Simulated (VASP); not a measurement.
Method: PBE GGA with D3 dispersion (Becke-Johnson damping), VASP's PBE PAW potentials (set 64) (plane waves; VASP).

Input for VASP

INCAR:
```
# general
SYSTEM  = MoS2 on Au
PREC    = Normal
ENCUT   = 350
LREAL   = Auto
LASPH   = .True.
SYMPREC = 1E-4

# electronic loop
EDIFF   = 1E-6
NELM    = 100
NELMIN  = 4
ALGO    = Normal
LMAXMIX = 6

# smearing
ISMEAR  = 1
SIGMA   = 0.1

# functional
GGA     = PE
IVDW    = 12

# output
LWAVE   = .False.
LCHARG  = .False.
LORBIT  = 11
LVHAR   = .True.

# other
LDIPOL  = .True.
IDIPOL  = 3
DIPOL   = 0.5 0.5 0.5
```

File POSCAR:
```
MoS2 on Au
8.3605740
  1.0000000000   0.0000000000   0.0000000000
 -0.5000000000   0.8660253471   0.0000000000
  0.0000000000   0.0000000000   3.3658175862
Au Mo S
36 7 14
Cart
  0.5000231344   0.8658991489   0.8480665789
  0.1667941412   0.0960782151   1.1573300644
 -0.0000000000   0.1924498847   1.4584258524
  0.0013776561   0.0001095576   1.7666628346
  0.8332126420   0.2887178912   0.8480665789
  0.0000632489   0.3850836735   1.1573300644
 -0.1668683702   0.4812283392   1.4621971679
  0.8327395516   0.2874269631   1.7666628346
  0.6665413502   0.5773162662   0.8477972919
 -0.1669117854   0.6734597327   1.1561090569
 -0.3332212211   0.7689099688   1.4620177617
 -0.3324505966   0.5768518302   1.7800501684
  0.3333026665   0.0000132107   0.8458228027
  0.5000226679   0.0964947975   1.1561090569
  0.3335226791   0.1925728956   1.4621971679
  0.3336725458   0.0001940899   1.7665122624
  0.1667642236   0.2887579610   0.8480665789
  0.3338198680   0.3850741584   1.1606075845
  0.1673810008   0.4816680320   1.4620177617
  0.1658827923   0.2898131333   1.7666628346
  0.0000032260   0.5773176450   0.8458228027
  0.1668896175   0.6734213369   1.1561090569
 -0.0000005000   0.7698004047   1.4572367589
 -0.0003383597   0.5775475303   1.7665122624
  0.6666936076   0.0000196642   0.8458228027
  0.8331426099   0.0961877654   1.1573300644
  0.6658397204   0.1927978662   1.4620177617
  0.1666653139   0.8656342469   1.7665122624
  0.5000334102   0.2888003369   0.8477972919
  0.6662730406   0.3852333490   1.1606075845
  0.5000000000   0.4811255777   1.4740328295
  0.4991271702   0.2881595553   1.7800501684
  0.3334257397   0.5772592640   0.8477972919
  0.4999080912   0.6730674939   1.1606075845
  0.3333451911   0.7695746324   1.4621971679
  0.3333239265   0.5783644817   1.7800501684
  0.2144664395   0.2335486461   2.2958500459
  0.1424439701   0.6045621270   2.2962269165
  0.5718788206   0.1097547182   2.2962269165
  0.5000000000   0.4811255777   2.2959954108
  0.4283593541   0.8521924783   2.2958500459
 -0.1428257936   0.3576338767   2.2958500459
 -0.2143232907   0.7290590220   2.2962269165
  0.0714112510   0.3981911555   2.4833776747
  0.0714399797   0.3985609939   2.1086506190
 -0.0000005000   0.7698004047   2.4837862708
 -0.0000005000   0.7698004047   2.1089236131
  0.4286232532   0.2748754948   2.4833277573
  0.4301861301   0.2746600475   2.1089875653
  0.3570715504   0.6460646911   2.4833277573
  0.3561035293   0.6448189238   2.1089875653
  0.7861171957   0.1514232028   2.4833776747
  0.7857825418   0.1512631634   2.1086506190
 -0.2856943035   0.5224356812   2.4833277573
 -0.2862891591   0.5238968957   2.1089875653
  0.1424715532   0.0277352958   2.4833776747
  0.1427774783   0.0275254968   2.1086506190
```

KPOINTS:
```
Automatic mesh
0
Gamma
4 4 1
0 0 0
```

POTCAR, in this order: Au Mo S (PBE.64 set). Program: vasp_std. Read from the step before: WAVECAR.

Output of the run:

OUTCAR:
```
 ion  position               nearest neighbor table
   1  1.000  1.000  0.252-   9 2.79  33 2.79  13 2.79  25 2.79  17 2.79   5 2.79   2 3.05  26 3.05
                            34 3.07
   2  0.222  0.111  0.344-  10 2.79  14 2.79   6 2.79  26 2.79  34 2.79  18 2.79   3 2.99  15 3.02
                            11 3.02   1 3.05  17 3.05  13 3.06
   3  0.111  0.222  0.433-  35 2.79  15 2.79   7 2.79  11 2.79  27 2.79  19 2.79   6 2.99   2 2.99
                            26 2.99   4 3.04  20 3.04   8 3.04
   4  0.001  0.000  0.525-  16 2.78  20 2.79   8 2.79  36 2.79  12 2.79  28 2.80  11 3.01  35 3.02
                             3 3.04  57 3.10
   5  1.000  0.333  0.252-  29 2.79   9 2.79  25 2.79  21 2.79   1 2.79  17 2.79  26 3.05   6 3.05
                            30 3.07
   6  0.222  0.445  0.344-  22 2.79  10 2.79   2 2.79  26 2.79  18 2.79  30 2.79   3 2.99   7 3.02
                            19 3.02  17 3.05   5 3.05  21 3.06
   7  0.111  0.556  0.434-  11 2.78  31 2.79  23 2.79  27 2.79   3 2.79  19 2.79  30 2.99  24 3.01
                             6 3.02   8 3.02  10 3.02  12 3.10
   8  0.999  0.332  0.525-  28 2.78   4 2.79  20 2.79  12 2.79  32 2.79  24 2.80  27 3.01   7 3.02
                             3 3.04  53 3.10
   9  1.000  0.667  0.252-  33 2.79  29 2.79   1 2.79   5 2.79  13 2.79  21 2.79  10 3.04  30 3.07
                            34 3.07
  10  0.222  0.778  0.343-  30 2.78   2 2.79  34 2.79   6 2.79  14 2.79  22 2.79  23 2.99  11 3.02
                             7 3.02   9 3.04  13 3.05  21 3.05
  11  0.111  0.888  0.434-   7 2.78  31 2.78  23 2.79  35 2.79   3 2.79  15 2.79  34 2.99   4 3.01
                            16 3.01   2 3.02  10 3.02  12 3.11
  12  0.001  0.666  0.529-  24 2.78   8 2.79   4 2.79  16 2.79  36 2.79  32 2.79  55 2.81  31 3.02
                             7 3.10  11 3.11
...
```

OSZICAR:
```
       N       E                     dE             d eps       ncg     rms          rms(c)
DAV:   1    -0.262407384889E+03   -0.26241E+03   -0.13258E-03  3534   0.350E-01    0.137E-01
DAV:   2    -0.262422440828E+03   -0.15056E-01   -0.22003E-02  3807   0.147E+00    0.503E-01
DAV:   3    -0.262405811704E+03    0.16629E-01   -0.12466E-02  3911   0.110E+00    0.258E-02
DAV:   4    -0.262405884241E+03   -0.72538E-04   -0.56815E-04  2847   0.319E-02    0.120E-02
DAV:   5    -0.262405883785E+03    0.45657E-06   -0.16069E-05  2952   0.936E-03    0.590E-03
DAV:   6    -0.262405882908E+03    0.87704E-06   -0.15555E-06  1768   0.750E-03
   1 F= -.29097193E+03 E0= -.29096307E+03  d E =-.265821E-01
```

OUTCAR:
```
------------------------ aborting loop because EDIFF is reached ----------------------------------------
 Edisp (eV)  -28.56605
  FORCE on cell =-STRESS in cart. coord.  units (eV):
  Direction    XX          YY          ZZ          XY          YZ          ZX
  --------------------------------------------------------------------------------------
  Total       2.39652     2.39652    -3.02890     0.00000     0.00000     0.00000
  in kB       2.25404     2.25404    -2.84883     0.00000     0.00000     0.00000
  external pressure =        0.55 kB  Pullay stress =        0.00 kB
  volume of cell :     1703.45
      direct lattice vectors                 reciprocal lattice vectors
     8.360574000  0.000000000  0.000000000     0.119609012  0.069056300  0.000000000
    -4.180287000  7.240469000  0.000000000     0.000000000  0.138112600  0.000000000
     0.000000000  0.000000000 28.140167000     0.000000000  0.000000000  0.035536392
 POSITION                                       TOTAL-FORCE (eV/Angst)
 -----------------------------------------------------------------------------------
      4.18048      7.23941      7.09032        -0.000322     -0.000450     -0.011653
      1.39449      0.80327      9.67594        -0.000421     -0.000232     -0.008360
      0.00000      1.60899     12.19328        -0.000000      0.000000     -0.007333
      0.01152      0.00092     14.77032        -0.005490      0.000435      0.012491
      6.96614      2.41385      7.09032        -0.000228      0.000504     -0.011653
      0.00053      3.21952      9.67594         0.000412     -0.000249     -0.008360
     -1.39512      4.02335     12.22481         0.003096      0.000128     -0.007376
      6.96218      2.40305     14.77032         0.003121      0.004537      0.012491
      5.57267      4.82670      7.08807        -0.000720     -0.000792      0.002681
     -1.39548      5.63051      9.66574         0.001520     -0.000778     -0.000666
     -2.78592      6.42853     12.22331         0.002618      0.003773     -0.007611
     -2.77948      4.82281     14.88224        -0.003072      0.004821     -0.000219
      2.78660      0.00011      7.07156        -0.000387      0.000045     -0.001503
      4.18048      0.80675      9.66574        -0.001433     -0.000928     -0.000666
      2.78844      1.61002     12.22481        -0.001437     -0.002746     -0.007376
      2.78969      0.00162     14.76906        -0.000420      0.001628      0.006746
      1.39424      2.41418      7.09032         0.000550     -0.000054     -0.011653
      2.79093      3.21944      9.70335        -0.000874     -0.000370      0.014394
      1.39940      4.02702     12.22331        -0.004577      0.000380     -0.007611
      1.38688      2.42300     14.77032         0.002369     -0.004972      0.012491
      0.00003      4.82671      7.07156         0.000155     -0.000357     -0.001503
      1.39529      5.63019      9.66574        -0.000087      0.001705     -0.000666
     -0.00000      6.43597     12.18334        -0.000000      0.000000     -0.003505
     -0.00283      4.82863     14.76906        -0.001200     -0.001177      0.006746
      5.57394      0.00016      7.07156         0.000232      0.000313     -0.001503
      6.96555      0.80418      9.67594         0.000009      0.000481     -0.008360
      5.56680      1.61190     12.22331         0.001959     -0.004154     -0.007611
      1.39342      7.23720     14.76906         0.001620     -0.000450      0.006746
      4.18057      2.41454      7.08807        -0.000325      0.001020      0.002681
      5.57043      3.22077      9.70335         0.000758     -0.000572      0.014394
      4.18029      4.02249     12.32376        -0.000000      0.000000     -0.006299
      4.17299      2.40918     14.88224         0.005711      0.000249     -0.000219
      2.78763      4.82622      7.08807         0.001046     -0.000228      0.002681
      4.17952      5.62723      9.70335         0.000116      0.000942      0.014394
      2.78696      6.43409     12.22481        -0.001659      0.002617     -0.007376
      2.78678      4.83546     14.88224        -0.002640     -0.005071     -0.000219
      1.79306      1.95260     19.19462         0.004617     -0.002860     -0.011862
      1.19091      5.05449     19.19778         0.008728     -0.004365      0.000891
      4.78124      0.91761     19.19778        -0.000584      0.009741      0.000891
      4.18029      4.02249     19.19584        -0.000000      0.000000      0.006819
      3.58133      7.12482     19.19462        -0.004785     -0.002569     -0.011862
     -1.19411      2.99002     19.19462         0.000168      0.005429     -0.011862
     -1.79187      6.09535     19.19778        -0.008144     -0.005376      0.000891
      0.59704      3.32911     20.76246        -0.002538      0.000491      0.002420
      0.59728      3.33220     17.62953         0.000677      0.003030      0.002209
     -0.00000      6.43597     20.76588         0.000000      0.000000      0.004990
     -0.00000      6.43597     17.63181         0.000000     -0.000000     -0.007979
      3.58354      2.29812     20.76205         0.006364     -0.000936      0.010205
      3.59660      2.29632     17.63235        -0.005423      0.003614      0.001650
      2.98532      5.40147     20.76205        -0.003993     -0.005043      0.010205
      2.97723      5.39106     17.63235         0.005841      0.002889      0.001650
      6.57239      1.26598     20.76246         0.000844     -0.002444      0.002420
      6.56959      1.26465     17.62953        -0.002962     -0.000929      0.002209
     -2.38857      4.36786     20.76205        -0.002371      0.005980      0.010205
     -2.39354      4.38008     17.63235        -0.000419     -0.006503      0.001650
      1.19114      0.23188     20.76246         0.001695      0.001953      0.002420
      1.19370      0.23013     17.62953         0.002286     -0.002101      0.002209
 -----------------------------------------------------------------------------------
    total drift:                                0.000027     -0.026000      0.011852
  FREE ENERGIE OF THE ION-ELECTRON SYSTEM (eV)
  ---------------------------------------------------
  free  energy   TOTEN  =      -290.9719298113 eV

  energy  without entropy=     -290.9453477509  energy(sigma->0) =     -290.96306912

 total charge

# of ion       s       p       d       tot
------------------------------------------
    1        0.581   0.294   8.752   9.627
    2        0.555   0.342   8.768   9.664
    3        0.556   0.345   8.768   9.669
    4        0.581   0.308   8.759   9.647
    5        0.581   0.294   8.752   9.627
    6        0.555   0.342   8.768   9.664
    7        0.555   0.344   8.768   9.667
    8        0.581   0.308   8.759   9.647
    9        0.581   0.295   8.751   9.627
   10        0.556   0.342   8.767   9.665
   11        0.555   0.344   8.768   9.668
   12        0.574   0.318   8.753   9.645
   13        0.581   0.294   8.751   9.626
   14        0.556   0.342   8.767   9.665
   15        0.555   0.344   8.768   9.667
   16        0.584   0.307   8.758   9.649
   17        0.581   0.294   8.752   9.627
   18        0.556   0.340   8.767   9.663
   19        0.555   0.344   8.768   9.668
   20        0.581   0.308   8.759   9.647
   21        0.581   0.294   8.751   9.626
   22        0.556   0.342   8.767   9.665
   23        0.558   0.346   8.767   9.672
   24        0.584   0.307   8.758   9.649
   25        0.581   0.294   8.751   9.626
   26        0.555   0.342   8.768   9.664
...
```
(Selected blocks of OUTCAR.)

The cell is a stack of two materials on one in-plane lattice: a single MoS2 layer on four layers of gold. The gold is compressed in plane to fit the MoS2, so its neighbours lie 2.79 Å apart within a layer but about 3.0 Å apart between layers. The results are those of strained gold, not of a relaxed gold surface.
